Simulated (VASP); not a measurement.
A convergence study with VASP on BaHfO3 (cubic perovskite): one setting is varied, all else stays as given below, so the limit is that of these other settings. ε∞ is the independent-particle value.

```
CELL_PARAMETERS angstrom
      4.17000     0.00000     0.00000
      0.00000     4.17000     0.00000
      0.00000     0.00000     4.17000
ATOMIC_POSITIONS crystal
  Ba 0.00000 0.00000 0.00000
  Hf 0.50000 0.50000 0.50000
  O  0.50000 0.00000 0.50000
  O  0.00000 0.50000 0.50000
  O  0.50000 0.50000 0.00000
```

Level of theory: PBE GGA, VASP's PBE PAW potentials (set 64) (plane waves; VASP 6.6.1). The tightest run used: 700 eV cut-off, 4×4×4 Γ-centred mesh, Gaussian smearing of 0.050 eV, potentials Ba_sv Hf_pv O.

### Question
The settings run are NBANDS = 20; NBANDS = 21; NBANDS = 23; NBANDS = 27; NBANDS = 35; NBANDS = 51; NBANDS = 83; NBANDS = 147. From which on does the mean ε∞ stay within 0.3  of the tightest run?

### Answer
From NBANDS = 35 on: it is off by 0.27 there and by no more than 0.3 in any finer run, while NBANDS = 27 is off by 0.99.
| setting | mean ε∞ | bands | difference judged () |
|---|---|---|---|
| NBANDS = 20 | 1.71 | 20 | 3.15 |
| NBANDS = 21 | 2.18 | 21 | 2.68 |
| NBANDS = 23 | 2.91 | 23 | 1.94 |
| NBANDS = 27 | 3.86 | 27 | 0.99 |
| NBANDS = 35 | 4.58 | 35 | 0.27 |
| NBANDS = 51 | 4.79 | 51 | 0.07 |
| NBANDS = 83 | 4.84 | 83 | 0.01 |
| NBANDS = 147 | 4.86 | 147 | 0.00 |

The compound is BaHfO3 in the cubic perovskite structure. The cell was not relaxed at this level.
